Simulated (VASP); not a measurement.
A run of VASP 6.6.1:

File INCAR:

```
PREC = Accurate
ENCUT = 520
EDIFF = 1E-6
ISMEAR = 0
SIGMA = 0.02
LREAL = False
LASPH = True
NELM = 100
ALGO = Normal
ISIF = 2
LWAVE = False
LCHARG = False
LDIPOL = True
IDIPOL = 3
DIPOL = 0.5 0.5 0.500
GGA = PE
IVDW = 12
NBANDS = 19
```

File KPOINTS:

```
regular mesh
0
Gamma
  6 6 1
```

File POSCAR:

```
CaBrCl
1.0
    4.1385557033      0.0000000000      0.0000000000
   -2.0692778517      3.5840943741      0.0000000000
    0.0000000000      0.0000000000     32.0000000000
Ca Cl Br
1 1 1
Direct
    0.0000000000      0.0000000000      0.5025777637
    0.3333333333      0.6666666667      0.5456114463
    0.6666666667      0.3333333333      0.4518107900
```

Potentials or basis: VASP PAW PBE potentials, release 64 (Ca_sv, Cl, Br).

Run with:

```console
$ cat potpaw_PBE.64/Ca_sv/POTCAR potpaw_PBE.64/Cl/POTCAR potpaw_PBE.64/Br/POTCAR > POTCAR
$ mpirun -np 1 vasp_std > vasp.out
```

Hardware: 1 thread of Intel(R) Xeon(R) Platinum 8488C (Sapphire Rapids), with other jobs on the host.

Question: Estimate the wall time of this run.

Answer: Run time: 81 s on 1 thread of Intel(R) Xeon(R) Platinum 8488C (Sapphire Rapids), on a shared host, peak memory 0.58 GiB. Counts: scf iterations 23, k points 7.
